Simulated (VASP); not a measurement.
# WSe2: which input changes matter, part 2 of 3

Aim: change the input of a sound run on WSe2 piece by piece and see what each change does. All runs use PBEsol. The start is a cell from a database of measured crystal structures.

VASP 6.6.1, plane waves and PAW; the level of theory is named at each step.

So far. Step 3 (Self-consistent run (PBEsol), changed input): The run ends at a pressure of -1.53 GPa, with forces up to 0.15 eV/Å.

The database entry behind the starting cell differs from later determinations by our own check (a about 0.2 % long), so it need not match the best structure at ambient conditions.

## (4) A single point (PBEsol), changed input

This step: PBEsol, spin-polarised from a default ferromagnetic start; plane waves and PAW (W, Se) (VASP 6.6.1).

This run is made with a changed input; what comes of it follows.

INCAR

```
SYSTEM = WSe2
PREC = Accurate
ENCUT = 400
EDIFF = 1E-06
NELM = 62
ISMEAR = -1
SIGMA = 0.05
LREAL = .FALSE.
ALGO = Normal
GGA = PS
NBANDS = 24
LASPH = .TRUE.
LORBIT = 11
LWAVE = .FALSE.
LCHARG = .FALSE.
KPAR = 4
ISIF = 2
ISPIN = 2
NUPDOWN = 60
```

POSCAR

```
WSe2
1.0
    3.2900000000      0.0000000000      0.0000000000
   -1.6450000000      2.8492235785      0.0000000000
    0.0000000000      0.0000000000     12.9700000000
W Se
2 4
Direct
    0.3333333333      0.6666666667      0.2500000000
    0.6666666667      0.3333333333      0.7500000000
    0.3333333333      0.6666666667      0.6210000000
    0.6666666667      0.3333333333      0.1210000000
    0.3333333333      0.6666666667      0.8790000000
    0.6666666667      0.3333333333      0.3790000000
```

KPOINTS

```
Automatic mesh
0
Gamma
7 7 2
0 0 0
```

Potentials, in the order of the species: W and Se (PBE family, release 64).

Run with:

```console
mpirun -np 4 vasp_std
```

The program printed:

```text
[banner, memory and clock lines left out]
running    4 mpi-ranks, on    1 nodes
[...]
|                                                                             |
|           W    W    AA    RRRRR   N    N  II  N    N   GGGG   !!!           |
|           W    W   A  A   R    R  NN   N  II  NN   N  G    G  !!!           |
|           W    W  A    A  R    R  N N  N  II  N N  N  G       !!!           |
|           W WW W  AAAAAA  RRRRR   N  N N  II  N  N N  G  GGG   !            |
|           WW  WW  A    A  R   R   N   NN  II  N   NN  G    G                |
|           W    W  A    A  R    R  N    N  II  N    N   GGGG   !!!           |
|                                                                             |
|     You requested a magnetic or noncollinear calculation, but did not       |
|     specify the initial magnetic moment with the MAGMOM tag. Note that      |
|     a default of 10 will be used for all atoms. This ferromagnetic          |
|     setup may break the symmetry of the crystal, in particular it may       |
|     rule out finding an antiferromagnetic solution. Thence, we              |
|     recommend setting the initial magnetic moment manually or verifying     |
|     carefully that this magnetic setup is desired.                          |
|                                                                             |

 [... a notice as in an earlier step ...]

 LDA part: xc-table for (Slater+PW92), standard interpolation
 POSCAR, INCAR and KPOINTS ok, starting setup
[...]
entering main loop
       N       E                     dE             d eps       ncg     rms          rms(c)
```

Wall time 4.6 min (4 MPI ranks of Intel Xeon 6975P-C (Granite Rapids), shared host).

The run was cut off at its time limit.

The fault in the input: moment fixed beyond the electrons at hand (ISPIN = 2 and NUPDOWN = 60). NUPDOWN must fit the electron count.

## (5) Self-consistent run (PBEsol), changed input, try 2

This step: PBEsol; plane waves and PAW (W, Se) (VASP 6.6.1).

A single point gives energy, forces and stress at these settings. Some settings are moved from the usual, to see what they do.

INCAR

```
SYSTEM = WSe2
PREC = Accurate
ENCUT = 400
EDIFF = 1E-06
NELM = 100
ISMEAR = -1
SIGMA = 0.05
LREAL = .FALSE.
ALGO = VeryFast
GGA = PS
NBANDS = 24
LASPH = .TRUE.
LORBIT = 11
LWAVE = .FALSE.
LCHARG = .FALSE.
KPAR = 4
ISIF = 2
AMIX = 0.1
```

POSCAR is that of step 4.

KPOINTS is that of step 4.

Run with:

```console
mpirun -np 4 vasp_std
```

The program printed:

```text
[... set-up lines as in an earlier step ...]
 entering main loop
       N       E                     dE             d eps       ncg     rms          rms(c)
RMM:   1     0.298405112299E+03    0.29841E+03   -0.10030E+04   384   0.914E+02
RMM:   2     0.567035473878E+02   -0.24170E+03   -0.24260E+03   384   0.221E+02
RMM:   3    -0.114318061158E+02   -0.68135E+02   -0.70246E+02   384   0.101E+02
RMM:   4    -0.333231001392E+02   -0.21891E+02   -0.19038E+02   384   0.657E+01
RMM:   5    -0.422071435295E+02   -0.88840E+01   -0.70023E+01   384   0.352E+01
RMM:   6    -0.457026155145E+02   -0.34955E+01   -0.31359E+01   384   0.238E+01
RMM:   7    -0.472309679619E+02   -0.15284E+01   -0.14185E+01   384   0.152E+01
RMM:   8    -0.479606125104E+02   -0.72964E+00   -0.67886E+00   384   0.107E+01
RMM:   9    -0.486361418363E+02   -0.67553E+00   -0.65893E+00  1093   0.731E+00
RMM:  10    -0.487251565169E+02   -0.89015E-01   -0.89002E-01  1134   0.187E+00
RMM:  11    -0.487342002991E+02   -0.90438E-02   -0.85368E-02  1137   0.611E-01
RMM:  12    -0.487354611170E+02   -0.12608E-02   -0.13177E-02  1142   0.208E-01    0.322E+01
RMM:  13    -0.478194055160E+02    0.91606E+00   -0.83753E-01  1344   0.325E+00    0.270E+01
RMM:  14    -0.472590222539E+02    0.56038E+00   -0.80845E+00  1530   0.111E+01    0.735E+00
RMM:  15    -0.468396417565E+02    0.41938E+00   -0.43769E+00  1467   0.614E+00    0.309E+00
RMM:  16    -0.468011348311E+02    0.38507E-01   -0.97914E-01  1318   0.315E+00    0.205E+00
RMM:  17    -0.466724038056E+02    0.12873E+00   -0.24560E-01  1157   0.218E+00    0.541E-01
RMM:  18    -0.466658434242E+02    0.65604E-02   -0.71469E-02  1018   0.115E+00    0.282E-01
RMM:  19    -0.466665477190E+02   -0.70429E-03   -0.93552E-03  1036   0.490E-01    0.313E-01
RMM:  20    -0.466659920892E+02    0.55563E-03   -0.20531E-03   967   0.235E-01    0.462E-01
RMM:  21    -0.466658718389E+02    0.12025E-03   -0.11330E-03   976   0.150E-01    0.123E-01
RMM:  22    -0.466658107968E+02    0.61042E-04   -0.16986E-04  1008   0.613E-02    0.907E-02
RMM:  23    -0.466657681895E+02    0.42607E-04   -0.88724E-05   971   0.372E-02    0.576E-02
RMM:  24    -0.466657690795E+02   -0.89005E-06   -0.11467E-04   986   0.341E-02    0.656E-02
RMM:  25    -0.466657684854E+02    0.59409E-06   -0.99244E-06   921   0.153E-02
   1 F= -.46665768E+02 E0= -.46665768E+02  d E =-.134968E-05
```

Run time: 13 s. Hardware: 4 MPI ranks; peak memory 0.84 GiB; 41 s of CPU time.

Parts of OUTCAR (step 5):

```text
 Found     16 irreducible k-points:

   NELECT =      36.0000    total number of electrons

 E-fermi :   5.6577

 k-point     1 :       0.0000    0.0000    0.0000
  band No.  band energies     occupation
    ...
     14       3.6753      2.00000
     15       3.6753      2.00000
     16       4.0373      2.00000
     17       4.1475      2.00000
     18       5.1656      1.99989
     19       7.8400      0.00000
     20       7.8690      0.00000
     21       7.8940      0.00000
     22       7.9079      0.00000
     23       7.9936      0.00000
    ...

 k-point     2 :       0.1429    0.0000    0.0000
  band No.  band energies     occupation
    ...
     14       3.2181      2.00000
     15       3.4428      2.00000
     16       4.0774      2.00000
     17       4.2616      2.00000
     18       4.6632      2.00000
     19       7.0017      0.00000
     20       7.4081      0.00000
     21       7.5436      0.00000
     22       7.5694      0.00000
     23       7.7673      0.00000
    ...

  Total       -1.4633045     -1.4633045     -0.5770700      0.0000000     -0.0000000      0.0000000
  in kB      -19.2833677    -19.2833677     -7.6046050      0.0000000     -0.0000000      0.0000000
  external PRESSURE =     -15.3904468 kB  Pullay stress =       0.0000000 kB

 POSITION                                       TOTAL-FORCE (eV/Angst)
 -----------------------------------------------------------------------------------
     -0.00000      1.89948      3.24250         0.000000      0.000000      0.000000
      1.64500      0.94974      9.72750         0.000000     -0.000000      0.000000
     -0.00000      1.89948      8.05437         0.000000     -0.000000      0.152608
      1.64500      0.94974      1.56937        -0.000000      0.000000      0.152608
     -0.00000      1.89948     11.40063         0.000000     -0.000000     -0.152608
      1.64500      0.94974      4.91563        -0.000000      0.000000     -0.152608
 -----------------------------------------------------------------------------------
    total drift:                               -0.000000      0.000000     -0.000000

  FREE ENERGIE OF THE ION-ELECTRON SYSTEM (eV)
  ---------------------------------------------------
  free  energy   TOTEN  =       -46.6657684854 eV

  energy  without entropy=      -46.6657671358  energy(sigma->0) =      -46.66576781

 total charge
# of ion       s       p       d       tot
------------------------------------------
    1        0.535   0.621   4.216   5.371
    2        0.535   0.621   4.216   5.371
    3        1.477   2.338   0.071   3.885
    4        1.477   2.338   0.071   3.885
    5        1.477   2.338   0.071   3.885
    6        1.477   2.338   0.071   3.885
--------------------------------------------------
tot          6.977  10.592   8.714  26.283

[... 9 parts as in an earlier step ...]

[... 5 further parts left out ...]
```

AMIX and ALGO act on the way to self-consistency or on speed; a fully converged result doesn't depend on them, though slow mixing can meet EDIFF with the stress still off.

Numbers from this step:

- electronic steps: 25
- pressure: -1.539 GPa
- gap on the k-mesh: 1.081 eV

Force by atom:

```tsv
atom	x (eV/Å)	y (eV/Å)	z (eV/Å)	size
W1	0.000	0.000	0.000	0.000
W2	0.000	0.000	0.000	0.000
Se3	0.000	0.000	0.153	0.153
Se4	0.000	0.000	0.153	0.153
Se5	0.000	0.000	-0.153	0.153
Se6	0.000	0.000	-0.153	0.153
```

Energy and pressure equal those of the reference run, within 0.01 meV an atom and 0.01 GPa.

## (6) Relaxing cell and atoms (PBEsol), changed input

The start need not lie at this functional's minimum. ISIF = 3 frees volume, shape and positions, and EDIFFG sets the threshold on forces and stress at which the search stops. Some settings are moved from the usual, to see what they do.

INCAR

```
SYSTEM = WSe2
PREC = Accurate
ENCUT = 200
EDIFF = 1E-06
NELM = 100
ISMEAR = -1
SIGMA = 0.05
LREAL = .FALSE.
ALGO = Normal
GGA = PS
NBANDS = 24
LASPH = .TRUE.
LORBIT = 11
LWAVE = .FALSE.
LCHARG = .FALSE.
KPAR = 4
IBRION = 2
NSW = 60
ISIF = 3
EDIFFG = -0.01
NELECT = 37
ISYM = 1
```

POSCAR is that of step 5.

KPOINTS is that of step 5.

Run with:

```console
mpirun -np 4 vasp_std
```

The program printed:

```text
[... set-up lines as in an earlier step ...]
 entering main loop
       N       E                     dE             d eps       ncg     rms          rms(c)
DAV:   1     0.985699894710E+02    0.98570E+02   -0.91557E+03   768   0.610E+02
DAV:   2    -0.350686884631E+02   -0.13364E+03   -0.12987E+03  1040   0.160E+02
DAV:   3    -0.416219368286E+02   -0.65532E+01   -0.64993E+01  1016   0.398E+01
DAV:   4    -0.417388963955E+02   -0.11696E+00   -0.11611E+00  1008   0.502E+00
DAV:   5    -0.417413555186E+02   -0.24591E-02   -0.24484E-02  1024   0.596E-01BRMIX: very serious problems
 the old and the new charge density differ
 old charge density:    36.00000 new   37.00000
BRMIX: very serious problems
 the old and the new charge density differ
BRMIX: very serious problems
 the old and the new charge density differ
 old charge density:    36.00000 new   37.00000
 old charge density:    36.00000 new   37.00000
BRMIX: very serious problems
 the old and the new charge density differ
 old charge density:    36.00000 new   37.00000
    0.325E+01
DAV:   6    -0.404481040365E+02    0.12933E+01   -0.53002E+00   936   0.946E+00    0.149E+01
DAV:   7    -0.402604534284E+02    0.18765E+00   -0.33533E+00   960   0.832E+00    0.561E+00
DAV:   8    -0.400704864638E+02    0.18997E+00   -0.68968E-01   992   0.403E+00    0.101E+00
DAV:   9    -0.400721443361E+02   -0.16579E-02   -0.63806E-02  1008   0.127E+00    0.378E-01
DAV:  10    -0.400705412500E+02    0.16031E-02   -0.10152E-02  1056   0.461E-01    0.163E-01
DAV:  11    -0.400705313529E+02    0.98970E-05   -0.91974E-04  1032   0.158E-01    0.664E-02
DAV:  12    -0.400705204257E+02    0.10927E-04   -0.88425E-05  1008   0.503E-02    0.478E-02
DAV:  13    -0.400705158781E+02    0.45476E-05   -0.33453E-05  1056   0.259E-02    0.421E-03
DAV:  14    -0.400705158177E+02    0.60463E-07   -0.22553E-06   680   0.764E-03
   1 F= -.40070516E+02 E0= -.40054843E+02  d E =-.400705E+02
 curvature:   0.00 expect dE= 0.000E+00 dE for cont linesearch  0.000E+00
 trial: gam= 0.00000 g(F)=  0.337E-01 g(S)=  0.160E+01 ort = 0.000E+00 (trialstep = 0.100E+01)
 search vector abs. value=  0.163E+01
 bond charge predicted
       N       E                     dE             d eps       ncg     rms          rms(c)
DAV:   1    -0.422362632858E+02   -0.21657E+01   -0.80095E+01   792   0.425E+01    0.185E+01
DAV:   2    -0.400336147161E+02    0.22026E+01   -0.35286E+00   776   0.846E+00    0.948E+00
DAV:   3    -0.393150600577E+02    0.71855E+00   -0.28644E+00   832   0.649E+00    0.174E+00
DAV:   4    -0.393020645106E+02    0.12996E-01   -0.92103E-02  1096   0.146E+00    0.109E+00
DAV:   5    -0.393006848013E+02    0.13797E-02   -0.29323E-02   912   0.749E-01    0.281E-01
DAV:   6    -0.393003616332E+02    0.32317E-03   -0.40675E-03  1024   0.295E-01    0.598E-02
DAV:   7    -0.393002452607E+02    0.11637E-03   -0.53930E-04   920   0.105E-01    0.435E-02
DAV:   8    -0.393002666227E+02   -0.21362E-04   -0.12345E-04   984   0.504E-02    0.169E-02
DAV:   9    -0.393002650384E+02    0.15843E-05   -0.26729E-05   960   0.232E-02    0.898E-03
DAV:  10    -0.393002663168E+02   -0.12783E-05   -0.40953E-06   912   0.107E-02    0.181E-03
DAV:  11    -0.393002663025E+02    0.14276E-07   -0.29411E-07   520   0.301E-03
   2 F= -.39300266E+02 E0= -.39284042E+02  d E =0.770250E+00
[... from here on, the cycles between the ionic steps are left out ...]
   3 F= -.40313934E+02 E0= -.40298735E+02  d E =-.243418E+00
   4 F= -.40314525E+02 E0= -.40299339E+02  d E =-.244009E+00
   5 F= -.40388737E+02 E0= -.40373135E+02  d E =-.742116E-01
   6 F= -.40542420E+02 E0= -.40525222E+02  d E =-.227895E+00
   7 F= -.40542618E+02 E0= -.40521108E+02  d E =-.228093E+00
   8 F= -.40594253E+02 E0= -.40574702E+02  d E =-.279728E+00
   9 F= -.40535811E+02 E0= -.40517173E+02  d E =0.584420E-01
  10 F= -.40596470E+02 E0= -.40577001E+02  d E =-.221713E-02
 curvature:  -0.22 expect dE=-0.255E-03 dE for cont linesearch -0.562E-06
 trial: gam= 0.07929 g(F)=  0.973E-04 g(S)=  0.107E-02 ort =-0.233E-03 (trialstep = 0.158E+01)
 search vector abs. value=  0.127E-02
 bond charge predicted
       N       E                     dE             d eps       ncg     rms          rms(c)
DAV:   1    -0.406008249209E+02   -0.43552E-02   -0.17538E-01   768   0.211E+00    0.297E-01
DAV:   2    -0.405983773829E+02    0.24475E-02   -0.74465E-03   936   0.426E-01    0.150E-01
DAV:   3    -0.405976683019E+02    0.70908E-03   -0.17796E-03   888   0.190E-01    0.504E-02
DAV:   4    -0.405975529917E+02    0.11531E-03   -0.30459E-04   976   0.768E-02    0.303E-02
DAV:   5    -0.405975470911E+02    0.59006E-05   -0.41138E-05   888   0.317E-02    0.948E-03
DAV:   6    -0.405975463771E+02    0.71402E-06   -0.50631E-06   880   0.990E-03
  11 F= -.40597546E+02 E0= -.40579130E+02  d E =-.107608E-02
 trial-energy change:   -0.001076  1 .order   -0.001038   -0.001824   -0.000252
 step:   1.7990(harm=  1.8350)  dis= 0.00170  next Energy=   -40.597564 (dE=-0.109E-02)
 reached required accuracy - stopping structural energy minimisation
```

Run time: 29 s. Hardware: 4 MPI ranks; peak memory 0.54 GiB; 90 s of CPU time.

OUTCAR, selected parts (step 6):

```text
NELECT = 37

 ion  position               nearest neighbor table
   1  0.333  0.667  0.250-   4 2.53   6 2.53   4 2.53   6 2.53   4 2.53   6 2.53
   2  0.667  0.333  0.750-   3 2.53   5 2.53   3 2.53   5 2.53   3 2.53   5 2.53
   3  0.333  0.667  0.621-   2 2.53   2 2.53   2 2.53
   4  0.667  0.333  0.121-   1 2.53   1 2.53   1 2.53
   5  0.333  0.667  0.879-   2 2.53   2 2.53   2 2.53
   6  0.667  0.333  0.379-   1 2.53   1 2.53   1 2.53

   ENCUT  =  200.0 eV  14.70 Ry    3.83 a.u.   3.79  3.79 14.96*2*pi/ulx,y,z

 E-fermi :   5.4694

 k-point     1 :       0.0000    0.0000    0.0000
  band No.  band energies     occupation
    ...
     14       2.4432      2.00000
     15       2.4796      2.00000
     16       2.4796      2.00000
     17       2.9986      2.00000
     18       3.7514      2.00000
     19       6.4991      0.00000
     20       6.4991      0.00000
     21       6.5108      0.00000
     22       6.5108      0.00000
     23       6.6290      0.00000
    ...

  Total       -0.0450435     -0.0450435     -0.0166379      0.0000000     -0.0000000      0.0000000
  in kB       -0.5164571     -0.5164571     -0.1907657      0.0000000     -0.0000000      0.0000000
  external PRESSURE =      -0.4078933 kB  Pullay stress =       0.0000000 kB

 POSITION                                       TOTAL-FORCE (eV/Angst)
 -----------------------------------------------------------------------------------
     -0.00000      1.92481      3.62928        -0.000000      0.000000     -0.000000
      1.66693      0.96241     10.88785         0.000000     -0.000000     -0.000000
     -0.00000      1.92481      9.20479         0.000000     -0.000000     -0.009969
      1.66693      0.96241      1.94623        -0.000000      0.000000     -0.009969
     -0.00000      1.92481     12.57091         0.000000     -0.000000      0.009969
      1.66693      0.96241      5.31234        -0.000000     -0.000000      0.009969
 -----------------------------------------------------------------------------------
    total drift:                               -0.000000      0.000000     -0.000000

  FREE ENERGIE OF THE ION-ELECTRON SYSTEM (eV)
  ---------------------------------------------------
  free  energy   TOTEN  =       -40.5975463771 eV

  energy  without entropy=      -40.5607143881  energy(sigma->0) =      -40.57913038

 reached required accuracy - stopping structural energy minimisation

[... 5 parts as in an earlier step ...]

[... 10 further parts left out ...]
```

CONTCAR:

```
WSe2
   1.00000000000000
     3.3338696047415781   -0.0000000000000000    0.0000000000000000
    -1.6669348023707891    2.8872157706620789   -0.0000000000000000
     0.0000000000000000   -0.0000000000000000   14.5171365707748858
  W               Se
     2     4
Direct
     0.3333333332999970    0.6666666667000030    0.2500000000000000
     0.6666666667000030    0.3333333332999970    0.7500000000000000
     0.3333333332999970    0.6666666667000030    0.6340640399069766
     0.6666666667000030    0.3333333332999970    0.1340640399069765
     0.3333333332999970    0.6666666667000030    0.8659359600930234
     0.6666666667000030    0.3333333332999970    0.3659359600930235
```

The run converged; its settings lie outside those of the reference runs, so its numbers are set aside.

Settings moved from the usual: ENCUT = 200, ISYM = 1 and NELECT = 37.0.

NELECT differs from the neutral count, so the cell is charged against a uniform background: another system, not a numerical setting. The cutoff falls from 400 to 200 eV, which shrinks the basis; the stress suffers most (Pulay stress), and PAW energies need not rise evenly as the basis shrinks.

## (7) Relaxing cell and atoms (PBEsol), changed input, try 2

This step: PBEsol, spin-polarised from a default ferromagnetic start; plane waves and PAW (W, Se) (VASP 6.6.1).

This run is made with a changed input; what comes of it follows.

INCAR

```
SYSTEM = WSe2
PREC = Accurate
ENCUT = 400
EDIFF = 1E-06
NELM = 73
ISMEAR = -1
SIGMA = 0.05
LREAL = .FALSE.
ALGO = Normal
GGA = PS
NBANDS = 24
LASPH = .TRUE.
LORBIT = 11
LWAVE = .FALSE.
LCHARG = .FALSE.
KPAR = 4
IBRION = 2
NSW = 30
ISIF = 3
EDIFFG = -0.01
ISPIN = 2
NUPDOWN = 40
```

POSCAR is that of step 6.

KPOINTS is that of step 6.

Run with:

```console
mpirun -np 4 vasp_std
```

The program printed:

```text
[banner, memory and clock lines left out]
running    4 mpi-ranks, on    1 nodes
[...]
|                                                                             |
|           W    W    AA    RRRRR   N    N  II  N    N   GGGG   !!!           |
|           W    W   A  A   R    R  NN   N  II  NN   N  G    G  !!!           |
|           W    W  A    A  R    R  N N  N  II  N N  N  G       !!!           |
|           W WW W  AAAAAA  RRRRR   N  N N  II  N  N N  G  GGG   !            |
|           WW  WW  A    A  R   R   N   NN  II  N   NN  G    G                |
|           W    W  A    A  R    R  N    N  II  N    N   GGGG   !!!           |
|                                                                             |
|     You requested a magnetic or noncollinear calculation, but did not       |
|     specify the initial magnetic moment with the MAGMOM tag. Note that      |
|     a default of 6.667 will be used for all atoms. This ferromagnetic       |
|     setup may break the symmetry of the crystal, in particular it may       |
|     rule out finding an antiferromagnetic solution. Thence, we              |
|     recommend setting the initial magnetic moment manually or verifying     |
|     carefully that this magnetic setup is desired.                          |
|                                                                             |

 [... a notice as in an earlier step ...]

 LDA part: xc-table for (Slater+PW92), standard interpolation
 POSCAR, INCAR and KPOINTS ok, starting setup
[...]
entering main loop
       N       E                     dE             d eps       ncg     rms          rms(c)
```

It took 4.6 min on 4 MPI ranks.

The run was cut off at its time limit.

The fault in the input: moment fixed beyond the electrons at hand (ISPIN = 2 and NUPDOWN = 40). NUPDOWN must fit the electron count.

(Part 2 of 3 ends here.)

[Lines on the potential files, build, host, timing and source positions are cut from VASP's logs without a mark.]

[Logs are printed without paths, hosts, clocks, repeated set-up lines and the standing remarks that a program may print on its own settings, such as how far it seeks lower states.]

[Hosts, paths, dates, database ids (printed as entryN), source tags and the programs' standing remarks are cut or masked in the printed files.]

[A measured line is paired with the nearest computed mode of its activity, which favours agreement.]

[In band tables of VASP the shares of atoms and orbitals are scaled to a sum of 1 inside the atoms' spheres.]
